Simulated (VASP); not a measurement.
# H4C2O3 in VASP: further runs, part 2 of 3

VASP 6.6.1. Earlier steps stand in the parts before.

## (3) Single point, PBE+D3(BJ)

Input file INCAR:

```
  PREC = Accurate
  ENCUT = 520
  EDIFF = 1E-7
  ISMEAR = -1
  SIGMA = 0.02
  LREAL = Auto
  LASPH = T
  NELM = 100
  ALGO = Fast
  ISIF = 2
  LWAVE = F
  LCHARG = T
  GGA = PE
  IVDW = 12
  LELF = T
  LVHAR = T
  NBANDS = 64
```

Input file KPOINTS:

```
Automatic mesh
0
Gamma
  1 1 1
```

Input file POSCAR:

```
H4C2O3
1.0
    7.5995610000      0.0000000000      0.0000000000
    0.0000000000      7.5995610000      0.0000000000
    0.0000000000      0.0000000000      7.5995610000
C O H
6 9 12
Direct
    0.7255813856      0.7872560007     -0.0524767154
    0.1343235484      0.6101931414      0.5348730012
    0.4246429498      0.1648253103      0.3809430571
    0.1682991952      1.0113742096      0.8649315401
    0.6460636345      0.5464394588      0.5933237459
    0.8979202878      0.1331261108      0.4223533438
    0.7154492213      0.9070523942     -0.1524693334
    0.7418586416      0.6683807130      0.0426208830
    0.1039138971      0.4639610104      0.5626246042
    0.1917084421      0.7630835518      0.5025948209
    0.3948649139      0.2089199626      0.5291884623
    0.4670401356      0.1094010562      0.2416586958
    0.1077693830      0.8486016495      0.9315801268
    0.7772685817      0.6664332321      0.5365836263
    0.9210268856     -0.0133823520      0.3162945860
    0.0603061151      1.1097483131      0.9034995574
    0.0303175407      0.8499833082      1.0265329800
    0.2847796077      1.0479684287      0.9298168671
    0.1799314460      0.9705165864      0.7065408120
    0.7118305913      0.4547631107      0.6707755882
    0.7601623304      0.6925005273      0.4161819347
    0.5592691473      0.6093509875      0.6903161906
    0.5886129475      0.4712772225      0.4795276990
    0.7525303106      0.1725494407      0.4533551346
    1.0321517256     -0.0766623230      0.3536783243
    0.9558710036      0.1074404166      0.5532424833
    0.9626871868      0.2602387164      0.3714688256
```

Potentials or basis: VASP PAW PBE potentials, release 64 (C, O, H).

Command:

```console
cat potpaw_PBE.64/C/POTCAR potpaw_PBE.64/O/POTCAR potpaw_PBE.64/H/POTCAR > POTCAR
mpirun -np 1 vasp_gam > vasp.out
```

OUTCAR:

```text
PREC = Accurate
   ENCUT = 520
   EDIFF = 1E-7
   ISMEAR = -1
   LREAL = Auto
   LASPH = T
   NELM = 100
   ISIF = 2
   GGA = PE
   IVDW = 12
 IVDW          = 12

 ion  position               nearest neighbor table
   1  0.726  0.787  0.948-   8 1.16   7 1.19
   2  0.134  0.610  0.535-   9 1.15  10 1.27
   3  0.425  0.165  0.381-  12 1.18  11 1.20
   4  0.168  0.011  0.865-  18 1.05  16 1.15  19 1.25  13 1.41
   5  0.646  0.546  0.593-  20 1.04  22 1.10  23 1.12  14 1.42
   6  0.898  0.133  0.422-  26 1.11  27 1.15  24 1.17  15 1.39
   7  0.715  0.907  0.848-   1 1.19
   8  0.742  0.668  0.043-   1 1.16
   9  0.104  0.464  0.563-   2 1.15
  10  0.192  0.763  0.503-   2 1.27
  11  0.395  0.209  0.529-   3 1.20
  12  0.467  0.109  0.242-   3 1.18
  13  0.108  0.849  0.932-  17 0.93   4 1.41
  14  0.777  0.666  0.537-  21 0.95   5 1.42
  15  0.921  0.987  0.316-  25 1.01   6 1.39
  16  0.060  0.110  0.903-   4 1.15
  17  0.030  0.850  0.027-  13 0.93
  18  0.285  0.048  0.930-   4 1.05
  19  0.180  0.971  0.707-   4 1.25
  20  0.712  0.455  0.671-   5 1.04
  21  0.760  0.693  0.416-  14 0.95
  22  0.559  0.609  0.690-   5 1.10
  23  0.589  0.471  0.480-   5 1.12
  24  0.753  0.173  0.453-   6 1.17
  25  0.032  0.923  0.354-  15 1.01
  26  0.956  0.107  0.553-   6 1.11
  27  0.963  0.260  0.371-   6 1.15

  LATTYP: Found a simple cubic cell.
 ALAT       =     7.5995610000

  Lattice vectors:

 A1 = (   7.5995610000,   0.0000000000,   0.0000000000)
 A2 = (   0.0000000000,   7.5995610000,   0.0000000000)
 A3 = (   0.0000000000,   0.0000000000,   7.5995610000)

Analysis of symmetry for initial positions (statically):
=====================================================================
 Subroutine PRICEL returns:
 Original cell was already a primitive cell.

 Routine SETGRP: Setting up the symmetry group for a
 simple cubic supercell.

 Subroutine GETGRP returns: Found  1 space group operations
 (whereof  1 operations were pure point group operations)
 out of a pool of 48 trial point group operations.

The static configuration has the point symmetry C_1 .

Analysis of symmetry for dynamics (positions and initial velocities):
=====================================================================
 Subroutine PRICEL returns:
 Original cell was already a primitive cell.

 Routine SETGRP: Setting up the symmetry group for a
 simple cubic supercell.

 Subroutine GETGRP returns: Found  1 space group operations
 (whereof  1 operations were pure point group operations)
 out of a pool of 48 trial point group operations.

The dynamic configuration has the point symmetry C_1 .

 Subroutine INISYM returns: Found  1 space group operations
 (whereof  1 operations are pure point group operations),
 and found     1 'primitive' translations

----------------------------------------------------------------------------------------

                                     Primitive cell

  volume of cell :     438.8999

[... 86 lines left out ...]
     0.000000000  0.000000000  0.000000000

 Subroutine IBZKPT returns following result:
 ===========================================

 Found      1 irreducible k-points:

 Following reciprocal coordinates:
            Coordinates               Weight
  0.000000  0.000000  0.000000      1.000000
   k-points           NKPTS =      1   k-points in BZ     NKDIM =      1   number of bands    NBANDS=     64
   number of dos      NEDOS =    301   number of ions     NIONS =     27
   total plane-waves  NPLWV = 216000
   dimension x,y,z NGX =    60 NGY =   60 NGZ =   60
   dimension x,y,z NGXF=   120 NGYF=  120 NGZF=  120
   ions per type =               6   9  12
   NGX,Y,Z   is equivalent  to a cutoff of  13.13, 13.13, 13.13 a.u.
   NGXF,Y,Z  is equivalent  to a cutoff of  26.25, 26.25, 26.25 a.u.
 SYSTEM =  unknown system
   PREC   = accura    normal or accurate (medium, high low for compatibility)
   ISTART =      0    job   : 0-new  1-cont  2-samecut
   ICHARG =      2    charge: 1-file 2-atom 10-const
   ISPIN  =      1    spin polarized calculation?
   LNONCOLLINEAR =      F non collinear calculations
   LSORBIT =      F    spin-orbit coupling
   LASPH  =      T    aspherical Exc in radial PAW
   ENCUT  =  520.0 eV  38.22 Ry    6.18 a.u.  14.13 14.13 14.13*2*pi/ulx,y,z
   NELM   =    100;   NELMIN=  2; NELMDL= -5     # of ELM steps
   EDIFF  = 0.1E-06   stopping-criterion for ELM
   LREAL  =      T    real-space projection
   EDIFFG = 0.1E-05   stopping-criterion for IOM
   NSW    =      0    number of steps for IOM
   IBRION =     -1    ionic relax: 0-MD 1-quasi-New 2-CG
   NFREE  =      0    steps in history (QN), initial steepest desc. (CG)
   ISIF   =      2    stress and relaxation
   ISYM   =      2    0-nonsym 1-usesym 2-fastsym
   POTIM  = 0.5000    time-step for ionic-motion
   TEBEG  =    0.0;   TEEND  =   0.0 temperature during run
   PSTRESS=    0.0 pullay stress
   NELECT =      90.0000    total number of electrons
   NUPDOWN=      -1.0000    fix difference up-down
   EMIN   =  10.00;   EMAX   =-10.00  energy-range for DOS
   EFERMI =   0.00;   METHOD = LEGACY
   ISMEAR =    -1;   SIGMA  =   0.02  broadening in eV -4-tet -1-fermi 0-gaus
   EFERMI_NEDOS =   21; number of points for ismear=-14 and -15
   IALGO  =     68    algorithm
   IMIX   =      4    mixing-type and parameters
     AMIX     =   0.40;   BMIX     =  1.00
     AMIX_MAG =   1.60;   BMIX_MAG =  1.00
  volume/ion in A,a.u.               =      16.26       109.70
  Fermi-wavevector in a.u.,A,eV,Ry     =   0.965385  1.824313 12.680194  0.931968
  Thomas-Fermi vector in A             =   2.095097
   LORBIT       =      0    0 simple, 1 ext, 2 COOP (PROOUT), +10 PAW based schemes
   GGA     = PE    functional components
   LHFCALC =     F    Hartree Fock is set to
   AEXX    =    0.0000 exact exchange contribution
   IVDW    =    12    specifies the selected vdW correction
   LEPSILON=     F    determine dielectric tensor
   LRPA    =     F    only Hartree local field effects (RPA)
 non-spin polarized calculation
 RMM-DIIS sequential band-by-band and
  energy-cutoff  :      520.00
  volume of cell :      438.90
 maximum number of plane-waves:      5877
 NGX is ok and might be reduce to    60
   NGX = 29   NGY = 29   NGZ = 29

 number of electron      90.0000001 magnetization

 Free energy of the ion-electron system (eV)
  ---------------------------------------------------
  ext. energy  EPLUGINS =         0.00000000
  ---------------------------------------------------
  free energy    TOTEN  =      -158.27592279 eV

  energy without entropy =     -158.27592279  energy(sigma->0) =     -158.27592279

 E-fermi :  -2.5684     XC(G=0):  -5.8774

 val. band max:       -3.1495074353   @ k =   0.0000   0.0000   0.0000
 cond. band min:       0.7161234376   @ k =   0.0000   0.0000   0.0000
 fundamental gap:      3.8656308729
 Fermi energy:        -2.5683762520

 k-point     1 :       0.0000    0.0000    0.0000
  band No.  band energies     occupation
      1     -26.4632      2.00000
      2     -26.1867      2.00000
      3     -26.1665      2.00000
      4     -25.1239      2.00000
      5     -24.9545      2.00000
      6     -24.3693      2.00000
[... 49 lines left out ...]
     56       3.6250      0.00000
     57       3.8351      0.00000
 [bands above 57 left out]

------------------------ aborting loop because EDIFF is reached ----------------------------------------

 Edisp (eV)   -0.94567

 E8    (eV) :    -0.2200

  FORCE on cell =-STRESS in cart. coord.  units (eV):
  Direction    XX          YY          ZZ          XY          YZ          ZX
  --------------------------------------------------------------------------------------
  -------------------------------------------------------------------------------------
  Total      -1.17530    -3.23828    -4.55960    -0.32874    -2.57564     2.74404
  in kB      -4.29035   -11.82115   -16.64456    -1.20004    -9.40220    10.01695
  external pressure =      -10.92 kB  Pullay stress =        0.00 kB

 VOLUME and BASIS-vectors are now :
 -----------------------------------------------------------------------------
  energy-cutoff  :      520.00
  volume of cell :      438.90
      direct lattice vectors                 reciprocal lattice vectors
     7.599561000  0.000000000  0.000000000     0.131586548  0.000000000  0.000000000
     0.000000000  7.599561000  0.000000000     0.000000000  0.131586548  0.000000000
     0.000000000  0.000000000  7.599561000     0.000000000  0.000000000  0.131586548

 POSITION                                       TOTAL-FORCE (eV/Angst)
 -----------------------------------------------------------------------------------
      5.51410      5.98280      7.20076         0.067692      2.231123     -1.937585
      1.02080      4.63720      4.06480         2.584334      6.214533     -1.198180
      3.22710      1.25260      2.89500         0.396997     -0.434047      1.378527
      1.27900      0.08644      6.57310        -3.069036     -0.725238     -2.279104
      4.90980      4.15270      4.50900        -0.242397      0.337605     -1.005937
      6.82380      1.01170      3.20970        -0.512970      2.445438      1.592920
[... 19 lines left out ...]
      7.26420      0.81650      4.20440        -0.095635      0.238703     -0.036213
      7.31600      1.97770      2.82300        -0.526455     -1.193531      0.119245
 -----------------------------------------------------------------------------------
    total drift:                                0.004076      0.012073      0.007833

  FREE ENERGIE OF THE ION-ELECTRON SYSTEM (eV)
  ---------------------------------------------------
  free  energy   TOTEN  =      -159.2215965877 eV

  energy  without entropy=     -159.2215965877  energy(sigma->0) =     -159.22159659
```

Run time: 84 s. Hardware: 1 thread of AMD EPYC 7R43 (Zen 3), shared host; peak memory 0.45 GiB.

Results:

* Free energy: -159.2216 eV
* Pressure: -1.1 GPa
* Largest force: 6.836 eV/Å
* Band gap on the k mesh: 3.87 eV, direct
* Dispersion energy per atom: -0.035 eV

Forces in eV/Å, atoms in the order of the input:
```
C    0.068  2.231 -1.938
C    2.584  6.215 -1.198
C    0.397 -0.434  1.379
C   -3.069 -0.725 -2.279
C   -0.242  0.338 -1.006
C   -0.513  2.445  1.593
O   -0.232 -0.899  0.970
O   -0.014 -1.180  1.064
O   -0.398 -1.092  0.362
O   -2.193 -5.057  0.880
O    0.056 -0.300 -1.913
O   -0.540  0.534  0.471
O    1.470 -2.019 -1.379
O    0.528  0.164  0.793
O    0.994 -1.619 -0.841
H    1.069 -0.258 -1.120
H   -1.119  0.792  1.799
H    1.752  0.535  0.253
H    0.074  1.743  3.001
H    1.075 -1.844  1.125
H   -0.239  0.578 -1.313
H   -0.823  0.192 -0.632
H   -0.227  0.764  0.826
H    1.534 -0.919 -0.752
H   -1.369  0.769 -0.225
H   -0.096  0.239 -0.036
H   -0.526 -1.194  0.119
```

Caveat: the standard files for N, O and F lose accuracy on very short bonds.

(Part 2 of 3 ends here.)
